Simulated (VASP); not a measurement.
A convergence study with VASP on AlSb (zinc blende): a few settings are varied, all else stays as given below, so the limit is that of these other settings.

```
AlSb
1.0
    0.00000     3.07000     3.07000
    3.07000     0.00000     3.07000
    3.07000     3.07000     0.00000
Al Sb
1 1
Direct
  0.00000   0.00000   0.00000
  0.25000   0.25000   0.25000
```

All values below come from HSE06 screened hybrid, VASP's PBE PAW potentials (set 64) (plane waves; VASP). The last row used: 520 eV cut-off, 4×4×4 Γ-centred mesh, Gaussian smearing of 0.050 eV, potentials Al Sb.

```
setting                           E (eV/atom)  pressure (GPa)  electronic steps
--------------------------------  -----------  --------------  ----------------
ENCUT = 300, PRECFOCK = Fast          -4.8598            0.57                21
ENCUT = 400, PRECFOCK = Fast          -4.8609            0.60                21
ENCUT = 520, PRECFOCK = Fast          -4.8611            0.60                21
ENCUT = 300, PRECFOCK = Normal        -4.8599            0.56                21
ENCUT = 400, PRECFOCK = Normal        -4.8611            0.59                21
ENCUT = 520, PRECFOCK = Normal        -4.8612            0.60                21
ENCUT = 300, PRECFOCK = Accurate      -4.8599            0.56                21
ENCUT = 400, PRECFOCK = Accurate      -4.8611            0.59                21
ENCUT = 520, PRECFOCK = Accurate      -4.8612            0.59                21
```

Left out are rungs that failed or repeat a setting and relaxations that didn't move; long series are thinned to 24 rows.

The compound is AlSb in the zinc blende structure. The cell was not relaxed at this level.
